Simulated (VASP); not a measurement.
Computed with LDA (Ceperley-Alder, Perdew-Zunger), VASP's LDA PAW potentials (set 64) (plane waves; VASP).

The input files of a VASP run:

### POSCAR
```
LiAsF6
1
    2.4744170000     1.4286050000     4.3793780000
   -2.4744170000     1.4286050000     4.3793780000
    0.0000000000    -2.8572110000     4.3793780000
Li As F
1 1 6
Direct
  0.5000000000   0.5000000000   0.5000000000
  0.0000000000   0.0000000000   0.0000000000
  0.8881000000   0.6499770000   0.2292300000
  0.1119000000   0.3500230000   0.7707700000
  0.2292300000   0.8881000000   0.6499770000
  0.7707700000   0.1119000000   0.3500230000
  0.6499770000   0.2292300000   0.8881000000
  0.3500230000   0.7707700000   0.1119000000
```

**KPOINTS**
```
Automatic mesh
0
Gamma
4 4 4
0 0 0
```

### INCAR
```
! general
SYSTEM  = LiAsF6
PREC    = Accurate
ENCUT   = 400   ! plane-wave cut-off (eV)
LREAL   = .FALSE.
LASPH   = .TRUE.

! electronic loop
EDIFF   = 1E-6
NELM    = 100   ! most electronic steps
ALGO    = Normal
LMAXMIX = 4   ! l cut-off of mixed one-centre charges

! smearing
ISMEAR  = 0   ! Gaussian
SIGMA   = 0.01

! ions
ISIF    = 2

! output
LWAVE   = .FALSE.
LCHARG  = .FALSE.
```

POTCAR, in this order: Li_sv As F (LDA.64 set). Program: vasp_std.

What VASP printed:

### OSZICAR
```
       N       E                     dE             d eps       ncg     rms          rms(c)
DAV:   1     0.336252864694E+03    0.33625E+03   -0.25312E+04   840   0.136E+03
DAV:   2    -0.253566512558E+02   -0.36161E+03   -0.35561E+03  1042   0.357E+02
DAV:   3    -0.441344908236E+02   -0.18778E+02   -0.18707E+02  1180   0.835E+01
DAV:   4    -0.449589157469E+02   -0.82442E+00   -0.82285E+00  1344   0.109E+01
DAV:   5    -0.449787269890E+02   -0.19811E-01   -0.19811E-01  1092   0.125E+00    0.132E+01
DAV:   6    -0.409269598866E+02    0.40518E+01   -0.12006E+01   966   0.220E+01    0.533E+00
DAV:   7    -0.407422175427E+02    0.18474E+00   -0.72204E-01  1008   0.550E+00    0.257E+00
DAV:   8    -0.406698689168E+02    0.72349E-01   -0.13046E-01   972   0.281E+00    0.452E-01
DAV:   9    -0.406683419652E+02    0.15270E-02   -0.17386E-02   954   0.804E-01    0.240E-01
DAV:  10    -0.406680875982E+02    0.25437E-03   -0.13271E-03  1196   0.223E-01    0.814E-02
DAV:  11    -0.406680769009E+02    0.10697E-04   -0.17086E-04   984   0.875E-02    0.213E-02
DAV:  12    -0.406680770054E+02   -0.10447E-06   -0.11722E-05  1220   0.186E-02    0.322E-03
DAV:  13    -0.406680769793E+02    0.26058E-07   -0.11291E-06   578   0.662E-03
   1 F= -.40668077E+02 E0= -.40668077E+02  d E =-.207728E-13
```

**OUTCAR**
```
------------------------ aborting loop because EDIFF is reached ----------------------------------------
  FORCE on cell =-STRESS in cart. coord.  units (eV):
  Direction    XX          YY          ZZ          XY          YZ          ZX
  --------------------------------------------------------------------------------------
  Total      -10.0140015    -10.0140017    -10.1419923     -0.0000000      0.0000008      0.0000000
  in kB     -172.7306453   -172.7306483   -174.9383467     -0.0000002      0.0000133      0.0000000
  external PRESSURE =    -173.4665467 kB  Pullay stress =       0.0000000 kB
  volume of cell :       92.89
      direct lattice vectors                 reciprocal lattice vectors
     2.474417000  1.428605000  4.379378000     0.202067800  0.116663898  0.076114319
    -2.474417000  1.428605000  4.379378000    -0.202067800  0.116663898  0.076114319
     0.000000000 -2.857211000  4.379378000     0.000000000 -0.233327796  0.076114292
 POSITION                                       TOTAL-FORCE (eV/Angst)
 -----------------------------------------------------------------------------------
      0.00000     -0.00000      6.56907         0.000000     -0.000000      0.000000
      0.00000      0.00000      0.00000         0.000000     -0.000000      0.000000
      0.58922      1.54235      7.73971        -0.208674      0.324841      0.256225
     -0.58922     -1.54235      5.39843         0.208674     -0.324841     -0.256225
     -1.63032     -0.26090      7.73971        -0.176984     -0.343137      0.256225
      1.63032      0.26090      5.39843         0.176984      0.343137     -0.256225
      1.04110     -1.28145      7.73971         0.385658      0.018296      0.256225
     -1.04110      1.28145      5.39843        -0.385658     -0.018296     -0.256225
 -----------------------------------------------------------------------------------
    total drift:                               -0.000000      0.000000     -0.000000
  FREE ENERGIE OF THE ION-ELECTRON SYSTEM (eV)
  ---------------------------------------------------
  free  energy   TOTEN  =       -40.6680769793 eV

  energy  without entropy=      -40.6680769793  energy(sigma->0) =      -40.66807698
```
(Selected blocks of OUTCAR.)

At this cut-off the stress carries a Pulay error, which pulls relaxed volumes low.

The structure comes from a computed database's LiAsF6 entry (R-3); how it stands against other phases isn't given here. The cell was not relaxed at this level. The run is one of a series of settings (GGA removed, POTCAR Li_sv As F (LDA.64 set) against the base run), some of them coarse on purpose.
